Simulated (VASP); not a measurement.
Input for VASP

**POSCAR**
```
P
1
    1.6550000000    -5.2400000000    -0.0000000000
    1.6550000000     5.2400000000     0.0000000000
    0.0000000000     0.0000000000     4.3800000000
P
4
Direct
  0.1331827841   0.9393247688   0.9194000000
  0.3983000000   0.6017000000   0.4194000000
  0.6017000000   0.3983000000   0.5806000000
  0.8983000000   0.1017000000   0.0806000000
```

**INCAR**
```
SYSTEM = P
PREC = Accurate
ENCUT = 400
EDIFF = 1E-6
NELM = 100
ALGO = Normal
LREAL = .FALSE.
LASPH = .TRUE.
ISMEAR = 0
SIGMA = 0.05
GGA = PE
LWAVE = .FALSE.
LCHARG = .FALSE.
ISIF = 2
IBRION = 2
NSW = 40
EDIFFG = 0.01
```

**KPOINTS**
```
Automatic mesh
0
Gamma
6 6 5
0 0 0
```

POTCAR, in this order: P (PBE.64 set). Program: vasp_std.

What happens when VASP runs on this input?

There is a fault: EDIFFG is positive, so the stop tests the energy change and not the forces. The run ends without an error. Against the sound run, the energy per atom (σ→0) increases by 0.002 eV/atom; the pressure rises by 0.04 GPa; the largest force rises by 0.212 eV/Å; the band gap falls by 0.06 eV.

**standard output**
```
 POSCAR found type information on POSCAR P
 POSCAR found :  1 types and       4 ions
 Reading from existing POTCAR
 Reading from existing POTCAR
 LDA part: xc-table for (Slater+PW92), standard interpolation
 POSCAR, INCAR and KPOINTS ok, starting setup
 WAVECAR not read
 entering main loop
       N       E                     dE             d eps       ncg     rms          rms(c)
DAV:   1     0.553901068364E+02    0.55390E+02   -0.73356E+03  2576   0.982E+02
DAV:   2    -0.180560980430E+02   -0.73446E+02   -0.71481E+02  3418   0.163E+02
DAV:   3    -0.214845922634E+02   -0.34285E+01   -0.34122E+01  3532   0.385E+01
DAV:   4    -0.215289616584E+02   -0.44369E-01   -0.44324E-01  3242   0.513E+00
DAV:   5    -0.215299372941E+02   -0.97564E-03   -0.97534E-03  3588   0.672E-01    0.105E+01
DAV:   6    -0.214094034819E+02    0.12053E+00   -0.84633E-02  3140   0.179E+00    0.621E+00
DAV:   7    -0.213619719378E+02    0.47432E-01   -0.13548E-01  3356   0.232E+00    0.349E-01
DAV:   8    -0.213617316531E+02    0.24028E-03   -0.12157E-02  3050   0.790E-01    0.198E-01
DAV:   9    -0.213617943186E+02   -0.62665E-04   -0.65595E-04  3548   0.178E-01    0.816E-02
DAV:  10    -0.213618073778E+02   -0.13059E-04   -0.97650E-05  3068   0.633E-02    0.291E-02
DAV:  11    -0.213618183235E+02   -0.10946E-04   -0.15536E-05  3416   0.321E-02    0.101E-02
DAV:  12    -0.213618193850E+02   -0.10615E-05   -0.15009E-06  2152   0.966E-03    0.244E-03
DAV:  13    -0.213618194276E+02   -0.42540E-07   -0.22579E-07  1864   0.403E-03
   1 F= -.21361819E+02 E0= -.21361629E+02  d E =-.213618E+02
 curvature:   0.00 expect dE= 0.000E+00 dE for cont linesearch  0.000E+00
 trial: gam= 0.00000 g(F)=  0.179E+00 g(S)=  0.000E+00 ort = 0.000E+00 (trialstep = 0.100E+01)
 search vector abs. value=  0.179E+00
 bond charge predicted
       N       E                     dE             d eps       ncg     rms          rms(c)
DAV:   1    -0.214251807505E+02   -0.63361E-01   -0.52642E+00  2822   0.140E+01    0.136E+00
DAV:   2    -0.214522794483E+02   -0.27099E-01   -0.29035E-01  3590   0.382E+00    0.355E-01
DAV:   3    -0.214506945446E+02    0.15849E-02   -0.64157E-03  3160   0.602E-01    0.236E-01
DAV:   4    -0.214503452044E+02    0.34934E-03   -0.24739E-03  3362   0.319E-01    0.909E-02
DAV:   5    -0.214503793277E+02   -0.34123E-04   -0.35456E-04  3206   0.129E-01    0.625E-02
DAV:   6    -0.214503831318E+02   -0.38041E-05   -0.10163E-05  3550   0.245E-02    0.268E-02
DAV:   7    -0.214503798533E+02    0.32785E-05   -0.11399E-05  3230   0.223E-02    0.157E-02
DAV:   8    -0.214503799528E+02   -0.99425E-07   -0.14693E-06  1984   0.810E-03
   2 F= -.21450380E+02 E0= -.21450277E+02  d E =-.885605E-01
 trial-energy change:   -0.088561  1 .order   -0.090645   -0.178576   -0.002715
 step:   1.0166(harm=  1.0154)  dis= 0.05464  next Energy=   -21.450403 (dE=-0.886E-01)
 bond charge predicted
       N       E                     dE             d eps       ncg     rms          rms(c)
DAV:   1    -0.214503963129E+02   -0.16460E-04   -0.14218E-03  3002   0.227E-01    0.257E-02
DAV:   2    -0.214504032831E+02   -0.69703E-05   -0.75769E-05  3578   0.615E-02    0.522E-03
DAV:   3    -0.214504028250E+02    0.45811E-06   -0.14869E-06  2436   0.974E-03
   3 F= -.21450403E+02 E0= -.21450302E+02  d E =-.885834E-01
 curvature:  -0.50 expect dE=-0.312E-02 dE for cont linesearch -0.185E-08
 trial: gam= 0.03445 g(F)=  0.618E-02 g(S)=  0.000E+00 ort = 0.256E-04 (trialstep = 0.100E+01)
 search vector abs. value=  0.639E-02
 reached required accuracy - stopping structural energy minimisation
```

File OUTCAR:
```
------------------------ aborting loop because EDIFF is reached ----------------------------------------
  FORCE on cell =-STRESS in cart. coord.  units (eV):
  Direction    XX          YY          ZZ          XY          YZ          ZX
  --------------------------------------------------------------------------------------
  Total        0.8691793      1.1091324      0.5306772      0.3946291      0.0065607      0.0165403
  in kB       18.3310168     23.3916346     11.1919981      8.3227396      0.1383661      0.3488355
  external PRESSURE =      17.6382165 kB  Pullay stress =       0.0000000 kB
  volume of cell :       75.97
      direct lattice vectors                 reciprocal lattice vectors
     1.655000000 -5.240000000  0.000000000     0.302114804 -0.095419847  0.000000000
     1.655000000  5.240000000  0.000000000     0.302114804  0.095419847  0.000000000
     0.000000000  0.000000000  4.380000000     0.000000000  0.000000000  0.228310502
 POSITION                                       TOTAL-FORCE (eV/Angst)
 -----------------------------------------------------------------------------------
      1.70907      4.19735      4.03635        -0.090193     -0.056196     -0.192465
      1.66017      1.06628      1.83496         0.105823      0.083395      0.064830
      1.70964     -1.06436      2.53455        -0.099145     -0.048692      0.185420
      1.66111     -4.14927      0.35415         0.083514      0.021494     -0.057785
 -----------------------------------------------------------------------------------
    total drift:                                0.000013     -0.000072     -0.000015
  FREE ENERGIE OF THE ION-ELECTRON SYSTEM (eV)
  ---------------------------------------------------
  free  energy   TOTEN  =       -21.4504028250 eV

  energy  without entropy=      -21.4502006393  energy(sigma->0) =      -21.45030173

 reached required accuracy - stopping structural energy minimisation
```
(Selected blocks of OUTCAR.)

To mend it, set EDIFFG = -0.01.

The mended run (PBE GGA, plane waves, VASP's PBE PAW potentials (set 64)) converges, and its OSZICAR ends with
```
  15 F= -.21457407E+02 E0= -.21457373E+02  d E =-.300932E-04
```

The compound is P in the black structure.
